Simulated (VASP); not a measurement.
# MoS2: band edges, masses and strain

Wanted: where the band edges of MoS2 lie, how heavy the carriers are and how strain moves the gap. The cell is generated by rule, not measured, and may not be a known phase.

Main program and level: VASP 6.6.1; PBE, no spin polarisation; plane waves and PAW (Mo_sv, S), in the first sound run; inputs show where later runs differ.

The structure was built from a prototype and need not be the compound's stable phase.

**1. Set-up**

It takes space group Fm-3m (No. 225, cubic). Conventional cell: a = 5.980 Å, b = 5.980 Å, c = 5.980 Å, α = 90.00°, β = 90.00°, γ = 90.00°. Mo has 8 S at 2.59 Å nearest. Nearest to S lie 4 Mo at 2.59 Å. Farther neighbours and most contacts between anions are not listed.

**2. Relaxation of the atoms**

The cell is kept as given; the atoms are relaxed first, so that no residual force shifts the band edges.

The input, INCAR:

```
SYSTEM = MoS2
PREC = Accurate
ENCUT = 400
EDIFF = 1E-06
NELM = 100
ISMEAR = 0
SIGMA = 0.02
LREAL = .FALSE.
ALGO = Normal
GGA = PE
NBANDS = 19
LORBIT = 11
LWAVE = .FALSE.
LCHARG = .FALSE.
KPAR = 4
IBRION = 2
NSW = 40
ISIF = 2
EDIFFG = -0.005
```

The input, POSCAR:

```
MoS2
1.0
    0.0000000000      2.9902100000      2.9902100000
    2.9902100000      0.0000000000      2.9902100000
    2.9902100000      2.9902100000      0.0000000000
Mo S
1 2
Direct
    0.0000000000      0.0000000000      0.0000000000
    0.2500000000      0.2500000000      0.2500000000
    0.7500000000      0.7500000000      0.7500000000
```

The input, KPOINTS:

```
Automatic mesh
0
Gamma
8 8 8
0 0 0
```

Potentials, in the order of the species: Mo_sv and S (PBE family, release 64).

The run is started by

```bash
mpirun -np 4 vasp_std
```

Output:

```text
[banner, memory and clock lines left out]
running    4 mpi-ranks, on    1 nodes
 distrk:  each k-point on    1 cores,    4 groups
 distr:  one band on    1 cores,    1 groups

 POSCAR found type information on POSCAR MoS
 POSCAR found :  2 types and       3 ions
 LDA part: xc-table for (Slater+PW92), standard interpolation
 POSCAR, INCAR and KPOINTS ok, starting setup
 FFT: planning ... GRIDC
 FFT: planning ... GRID_SOFT
 FFT: planning ... GRID
 WAVECAR not read
 entering main loop
       N       E                     dE             d eps       ncg     rms          rms(c)
DAV:   1     0.143969300328E+03    0.14397E+03   -0.11856E+04  1126   0.107E+03
DAV:   2    -0.156192476553E+02   -0.15959E+03   -0.15670E+03  1372   0.286E+02
DAV:   3    -0.212293720541E+02   -0.56101E+01   -0.55100E+01  1353   0.492E+01
DAV:   4    -0.212977414153E+02   -0.68369E-01   -0.68025E-01  1366   0.558E+00
DAV:   5    -0.212987342658E+02   -0.99285E-03   -0.99275E-03  1369   0.628E-01    0.169E+01
DAV:   6    -0.206096280068E+02    0.68911E+00   -0.26351E+01  1155   0.229E+01    0.965E+00
DAV:   7    -0.195691834197E+02    0.10404E+01   -0.98416E+00  1171   0.143E+01    0.575E+00
DAV:   8    -0.195209211783E+02    0.48262E-01   -0.70377E-01  1192   0.440E+00    0.147E+00
DAV:   9    -0.195065124959E+02    0.14409E-01   -0.80609E-02  1211   0.124E+00    0.363E-01
DAV:  10    -0.195065670610E+02   -0.54565E-04   -0.16566E-03  1327   0.277E-01    0.177E-01
DAV:  11    -0.195066691348E+02   -0.10207E-03   -0.47699E-04  1331   0.127E-01    0.360E-02
DAV:  12    -0.195066837004E+02   -0.14566E-04   -0.23189E-04  1339   0.580E-02    0.302E-02
DAV:  13    -0.195066834059E+02    0.29448E-06   -0.10664E-04  1225   0.443E-02    0.144E-02
DAV:  14    -0.195066804612E+02    0.29448E-05   -0.18035E-05  1268   0.196E-02    0.321E-03
DAV:  15    -0.195066806790E+02   -0.21780E-06   -0.57054E-07   783   0.415E-03
   1 F= -.19506681E+02 E0= -.19506151E+02  d E =-.195067E+02
 curvature:   0.00 expect dE= 0.000E+00 dE for cont linesearch  0.000E+00
 trial: gam= 0.00000 g(F)=  0.457E-47 g(S)=  0.000E+00 ort = 0.000E+00 (trialstep = 0.100E+01)
 search vector abs. value=  0.100E-09
 reached required accuracy - stopping structural energy minimisation
```

The job ended after 8.2 s (4 MPI ranks of AMD EPYC 7R43, shared host; peak memory 0.5 GiB; 30 s of CPU time).

Lines that name or quote the potential files are left out of all logs, and their timing lines are given in words.

From OUTCAR (step 2):

```text
ion  position               nearest neighbor table
   1  0.000  0.000  0.000-   2 2.59   3 2.59   3 2.59   3 2.59   3 2.59   2 2.59   2 2.59   2 2.59

  LATTYP: Found a face centered cubic cell.
 ALAT       =     5.9804200000

 Subroutine GETGRP returns: Found 48 space group operations
 (whereof 48 operations were pure point group operations)

The static configuration has the point symmetry O_h .

 Found     29 irreducible k-points:

   k-points           NKPTS =     29   k-points in BZ     NKDIM =     29   number of bands    NBANDS=     19

   dimension x,y,z NGX =    28 NGY =   28 NGZ =   28
   dimension x,y,z NGXF=    56 NGYF=   56 NGZF=   56

   ENCUT  =  400.0 eV  29.40 Ry    5.42 a.u.   6.90  6.90  6.90*2*pi/ulx,y,z

   NELECT =      26.0000    total number of electrons

 k-points in reciprocal lattice and weights: Automatic mesh
   0.00000000  0.00000000  0.00000000       0.002
   0.12500000  0.00000000  0.00000000       0.016
   0.25000000  0.00000000  0.00000000       0.016
   0.37500000  0.00000000  0.00000000       0.016
   0.50000000  0.00000000  0.00000000       0.008
   0.12500000  0.12500000  0.00000000       0.012
   0.25000000  0.12500000  0.00000000       0.047
   0.37500000  0.12500000  0.00000000       0.047
   0.50000000  0.12500000  0.00000000       0.047
[...]
-0.37500000  0.50000000  0.12500000       0.023
  -0.25000000  0.50000000  0.25000000       0.012

 average (electrostatic) potential at core
       1 -74.3546       2 -84.3559       3 -84.3559

 E-fermi :   7.6247

 k-point     1 :       0.0000    0.0000    0.0000
  band No.  band energies     occupation
    ...
     10       6.7719      2.00000
     11       6.7719      2.00000
     12       7.0674      2.00000
     13       7.0674      2.00000
     14       7.0674      2.00000
     15      11.4745      0.00000
     16      11.4745      0.00000
     17      11.4745      0.00000
     18      12.7725      0.00000
     19      12.7725      0.00000

 k-point     2 :       0.1250    0.0000    0.0000
  band No.  band energies     occupation
    ...
      8       2.0404      2.00000
      9       2.3792      2.00000
     10       6.0455      2.00000
     11       6.0455      2.00000
     12       6.5437      2.00000
     13       7.6769      0.00022
     14       7.6769      0.00022
     15      10.4181      0.00000
     16      11.1152      0.00000
     17      11.1152      0.00000
    ...

 k-point     3 :       0.2500    0.0000    0.0000
  band No.  band energies     occupation
    ...
      8       2.3250      2.00000
      9       3.3701      2.00000
     10       5.3500      2.00000
     11       5.3500      2.00000
     12       5.4342      2.00000
     13       7.8303      0.00000
     14       7.8303      0.00000
     15       9.3689      0.00000
     16      10.9276      0.00000
     17      10.9276      0.00000
    ...

  Total       -2.2532290     -2.2532290     -2.2532290     -0.0000000     -0.0000000     -0.0000000
  in kB      -67.5119812    -67.5119812    -67.5119812     -0.0000000     -0.0000000     -0.0000000
  external PRESSURE =     -67.5119812 kB  Pullay stress =       0.0000000 kB

  energy-cutoff  :      400.00
  volume of cell :       53.47
      direct lattice vectors                 reciprocal lattice vectors
     0.000000000  2.990210000  2.990210000    -0.167212336  0.167212336  0.167212336
     2.990210000  0.000000000  2.990210000     0.167212336 -0.167212336  0.167212336
     2.990210000  2.990210000  0.000000000     0.167212336  0.167212336 -0.167212336

 POSITION                                       TOTAL-FORCE (eV/Angst)
 -----------------------------------------------------------------------------------
      0.00000      0.00000      0.00000         0.000000     -0.000000      0.000000
      1.49510      1.49510      1.49510        -0.000000      0.000000     -0.000000
      4.48531      4.48531      4.48531        -0.000000      0.000000      0.000000
 -----------------------------------------------------------------------------------
    total drift:                               -0.000000     -0.000000      0.000000

  FREE ENERGIE OF THE ION-ELECTRON SYSTEM (eV)
  ---------------------------------------------------
  free  energy   TOTEN  =       -19.5066806790 eV

  energy  without entropy=      -19.5056213910  energy(sigma->0) =      -19.50615103

 reached required accuracy - stopping structural energy minimisation

 total charge
# of ion       s       p       d       tot
------------------------------------------
    1        2.250   6.129   3.794  12.172
    2        1.361   2.292   0.000   3.652
    3        1.361   2.292   0.000   3.652
--------------------------------------------------
tot          4.971  10.712   3.794  19.477

[... 3 further parts left out ...]
```

This run has no spin polarisation, although Mo can carry a moment. LASPH is off, so gradient terms of the non-spherical density inside the spheres are left out; for open d or f shells this can shift gaps and moments. The run keeps the 48 symmetry operations of its start, so it cannot find a distortion of lower symmetry.

The forces vanish from the start, and no atom moves.

This step gave:

```yaml
scf_cycles: 15
electrons: 26
bands: 19
irreducible_k_points: 29
symmetry_operations: 48
free_energy_toten: -19.51 eV
energy_at_zero_smearing: -19.51 eV
fermi_energy: 7.625 eV
pressure: -6.751 GPa
metallic: yes
```

**3. Bands on a dense mesh**

A dense even mesh and a path are solved together, since either alone can miss a band edge.

Changes to INCAR since step 2:

```diff
@@ -10,3 +10,3 @@
 GGA = PE
-NBANDS = 19
+NBANDS = 26
 LORBIT = 11
@@ -15,5 +15,2 @@
 KPAR = 4
-IBRION = 2
-NSW = 40
 ISIF = 2
-EDIFFG = -0.005
```

POSCAR is that of step 2.

The input, KPOINTS:

```
Automatic mesh
0
Gamma
12 12 12
0 0 0
```

The input, KPOINTS_OPT:

```
Line mode
24
Line-mode
Reciprocal
  0.00000000   0.00000000   0.00000000 GAMMA
  0.50000000   0.00000000   0.50000000 X

  0.50000000   0.00000000   0.50000000 X
  0.50000000   0.25000000   0.75000000 W

  0.50000000   0.25000000   0.75000000 W
  0.37500000   0.37500000   0.75000000 K

  0.37500000   0.37500000   0.75000000 K
  0.00000000   0.00000000   0.00000000 GAMMA

  0.00000000   0.00000000   0.00000000 GAMMA
  0.50000000   0.50000000   0.50000000 L

  0.50000000   0.50000000   0.50000000 L
  0.62500000   0.25000000   0.62500000 U

  0.62500000   0.25000000   0.62500000 U
  0.50000000   0.25000000   0.75000000 W

  0.50000000   0.25000000   0.75000000 W
  0.50000000   0.50000000   0.50000000 L

  0.50000000   0.50000000   0.50000000 L
  0.37500000   0.37500000   0.75000000 K

  0.62500000   0.25000000   0.62500000 U
  0.50000000   0.00000000   0.50000000 X
```

The run is started by

```bash
mpirun -np 4 vasp_std
```

Output:

```text
[... set-up lines as in an earlier step ...]
 entering main loop
       N       E                     dE             d eps       ncg     rms          rms(c)
DAV:   1     0.144098511601E+03    0.14410E+03   -0.11164E+04  3784   0.775E+02
DAV:   2    -0.158058886442E+02   -0.15990E+03   -0.15392E+03  4592   0.232E+02
DAV:   3    -0.212554802486E+02   -0.54496E+01   -0.53924E+01  4488   0.395E+01
DAV:   4    -0.212991800301E+02   -0.43700E-01   -0.43678E-01  4546   0.393E+00
DAV:   5    -0.212996821487E+02   -0.50212E-03   -0.50207E-03  4532   0.418E-01    0.169E+01
DAV:   6    -0.206073530166E+02    0.69233E+00   -0.21289E+01  3862   0.167E+01    0.948E+00
DAV:   7    -0.195779467027E+02    0.10294E+01   -0.88392E+00  3852   0.105E+01    0.575E+00
DAV:   8    -0.195322964261E+02    0.45650E-01   -0.51260E-01  3986   0.295E+00    0.138E+00
DAV:   9    -0.195211860162E+02    0.11110E-01   -0.38925E-02  4162   0.804E-01    0.270E-01
DAV:  10    -0.195211148351E+02    0.71181E-04   -0.38456E-03  4124   0.296E-01    0.123E-01
DAV:  11    -0.195212011308E+02   -0.86296E-04   -0.20271E-04  3978   0.648E-02    0.428E-02
DAV:  12    -0.195212383674E+02   -0.37237E-04   -0.37059E-05  3996   0.290E-02    0.904E-03
DAV:  13    -0.195212413878E+02   -0.30205E-05   -0.57559E-06  4068   0.106E-02    0.521E-03
DAV:  14    -0.195212417661E+02   -0.37828E-06   -0.47506E-07  3292   0.317E-03
   1 F= -.19521242E+02 E0= -.19520842E+02  d E =-.799892E-03
 Start KPOINTS_OPT (optional k-point list driver)
k-point batch [1-72\240]
       N       E                     dE             ncg
DAV:   1    -0.495504065876E+04   -0.52948E+05     3848
DAV:   2    -0.162153248795E+05   -0.11260E+05     4554
DAV:   3    -0.165540099511E+05   -0.33869E+03     4458
DAV:   4    -0.165568457648E+05   -0.28358E+01     4530
DAV:   5    -0.165568804979E+05   -0.34733E-01     4660
DAV:   6    -0.165568811024E+05   -0.60452E-03     4558
DAV:   7    -0.165568811150E+05   -0.12550E-04     4622
DAV:   8    -0.165568811152E+05   -0.25662E-06     3192
[...]
k-point batch [217-240\240]
       N       E                     dE             ncg
DAV:   1     0.335874985702E+05   -0.20765E+05     1296
DAV:   2     0.298749646421E+05   -0.37125E+04     1532
DAV:   3     0.297612739470E+05   -0.11369E+03     1532
DAV:   4     0.297602906276E+05   -0.98332E+00     1544
DAV:   5     0.297602784126E+05   -0.12215E-01     1582
DAV:   6     0.297602781988E+05   -0.21376E-03     1526
DAV:   7     0.297602781944E+05   -0.44743E-05     1528
DAV:   8     0.297602781943E+05   -0.89924E-07     1140
```

Wall time 52 s (4 MPI ranks); peak memory 0.88 GiB; 3.4 min of CPU time.

Parts of OUTCAR (step 3):

```text
The static configuration has the point symmetry O_h .

 Found     72 irreducible k-points:

   k-points           NKPTS =     72   k-points in BZ     NKDIM =     72   number of bands    NBANDS=     26

   NELECT =      26.0000    total number of electrons

 E-fermi :   7.6324

 k-point     1 :       0.0000    0.0000    0.0000
  band No.  band energies     occupation
    ...
     10       6.7842      2.00000
     11       6.7842      2.00000
     12       7.0556      2.00000
     13       7.0556      2.00000
     14       7.0556      2.00000
     15      11.4830      0.00000
     16      11.4830      0.00000
     17      11.4830      0.00000
     18      12.7715      0.00000
     19      12.7715      0.00000
    ...

 k-point     2 :       0.0833    0.0000    0.0000
  band No.  band energies     occupation
    ...
     10       6.3197      2.00000
     11       6.3197      2.00000
     12       6.8101      2.00000
     13       7.4747      2.00000
     14       7.4747      2.00000
     15      10.8676      0.00000
     16      11.2779      0.00000
     17      11.2779      0.00000
     18      13.0894      0.00000
     19      13.0894      0.00000
    ...

  Total       -2.3347504     -2.3347504     -2.3347504      0.0000000     -0.0000000     -0.0000000
  in kB      -69.9545530    -69.9545530    -69.9545530      0.0000000     -0.0000000     -0.0000000
  external PRESSURE =     -69.9545530 kB  Pullay stress =       0.0000000 kB

 POSITION                                       TOTAL-FORCE (eV/Angst)
 -----------------------------------------------------------------------------------
      0.00000      0.00000      0.00000        -0.000000     -0.000000      0.000000
      1.49510      1.49510      1.49510        -0.000000     -0.000000     -0.000000
      4.48531      4.48531      4.48531         0.000000      0.000000      0.000000
 -----------------------------------------------------------------------------------
    total drift:                               -0.000000     -0.000000      0.000000

  FREE ENERGIE OF THE ION-ELECTRON SYSTEM (eV)
  ---------------------------------------------------
  free  energy   TOTEN  =       -19.5212417661 eV

  energy  without entropy=      -19.5204418738  energy(sigma->0) =      -19.52084182

 total charge
# of ion       s       p       d       tot
------------------------------------------
    1        2.251   6.129   3.797  12.177
    2        1.360   2.289   0.000   3.649
    3        1.360   2.289   0.000   3.649
--------------------------------------------------
tot          4.971  10.707   3.797  19.475

[... 6 parts as in an earlier step ...]

[... 6 further parts left out ...]
```

This step gave:

```
SCF cycles              : 14
bands                   : 26
irreducible k-points    : 72
free energy (TOTEN)     : -19.52 eV
energy at zero smearing : -19.52 eV
Fermi energy            : 7.632 eV
pressure                : -6.995 GPa
```

Electronic bands along the path, in eV, zero at the Fermi level; # counts the bands kept:

```csv
point,#4,#5,#6,#7,#8,#9,#10,#11
Γ,-0.85,-0.85,-0.58,-0.58,-0.58,3.85,3.85,3.85
0.52 of the way,-3.05,-1.22,-1.22,-0.40,-0.01,2.54,2.54,3.46
X,-2.39,-2.39,-0.59,0.07,0.77,1.44,3.17,3.17
0.52 of the way,-2.74,-2.35,-0.24,0.17,0.59,1.49,2.45,3.40
W,-3.57,-2.32,-0.09,0.40,0.45,1.76,1.76,3.59
0.48 of the way,-3.20,-2.27,-0.10,0.24,0.29,1.63,2.22,3.42
K,-3.05,-2.21,-0.13,0.07,0.20,1.61,2.73,3.04
0.48 of the way,-3.31,-3.29,-1.11,-0.49,0.64,1.98,2.51,3.42
Γ,-0.85,-0.85,-0.58,-0.58,-0.58,3.85,3.85,3.85
0.52 of the way,-2.33,-2.33,-2.30,0.18,0.18,1.68,3.31,3.31
L,-2.94,-2.84,-2.84,-0.42,-0.42,1.35,3.62,3.62
0.48 of the way,-3.09,-2.23,-1.77,-0.13,-0.07,1.58,3.11,3.30
U,-3.05,-2.21,-0.13,0.07,0.20,1.61,2.73,3.04
0.52 of the way,-3.20,-2.27,-0.10,0.24,0.29,1.63,2.22,3.42
W,-3.57,-2.32,-0.09,0.40,0.45,1.76,1.76,3.59
0.48 of the way,-3.27,-2.15,-1.29,-0.05,0.06,1.68,2.84,3.28
L,-2.94,-2.84,-2.84,-0.42,-0.42,1.35,3.62,3.62
0.52 of the way,-3.12,-2.20,-1.61,-0.10,-0.02,1.62,3.04,3.26
K,-3.05,-2.21,-0.13,0.07,0.20,1.61,2.73,3.04
jump to U,-3.05,-2.21,-0.13,0.07,0.20,1.61,2.73,3.04
0.48 of the way,-2.58,-2.34,-0.38,0.10,0.62,1.47,2.95,3.10
X,-2.39,-2.39,-0.59,0.07,0.77,1.44,3.17,3.17
```

Of the projections kept (Mo, S), the largest for each band there; the rest of the weight can lie on other orbitals:

```csv
point,#4,#5,#6,#7,#8,#9,#10,#11
Γ,Mo 1.00,Mo 1.00,S 0.96,S 0.96,S 0.96,Mo 0.77,Mo 0.77,Mo 0.77
X,Mo 0.63,Mo 0.63,Mo 0.96,Mo 1.00,S 1.00,Mo 0.89,S 0.51,S 0.51
W,S 0.66,Mo 0.65,Mo 1.00,Mo 0.90,S 1.00,Mo 0.80,Mo 0.80,S 0.54
K,Mo 0.57,Mo 0.54,Mo 0.94,S 0.91,Mo 0.96,Mo 0.85,Mo 0.52,Mo 0.61
Γ,Mo 1.00,Mo 1.00,S 0.96,S 0.96,S 0.96,Mo 0.77,Mo 0.77,Mo 0.77
L,S 0.97,S 0.92,S 0.92,Mo 1.00,Mo 1.00,Mo 0.85,Mo 0.73,Mo 0.73
```

At -7.0 GPa the cell is away from the equilibrium volume of this level: left free, it would shrink.

(Continued in part 2 of 3.)

[Lines on the potential files, build, host, timing and source positions are cut from VASP's logs without a mark.]

[Logs are printed without paths, hosts, clocks, repeated set-up lines and the standing remarks that a program may print on its own settings, such as how far it seeks lower states.]

[Hosts, paths, dates, database ids (printed as entryN), source tags and the programs' standing remarks are cut or masked in the printed files.]

[In band tables of VASP the shares of atoms and orbitals are scaled to a sum of 1 inside the atoms' spheres.]
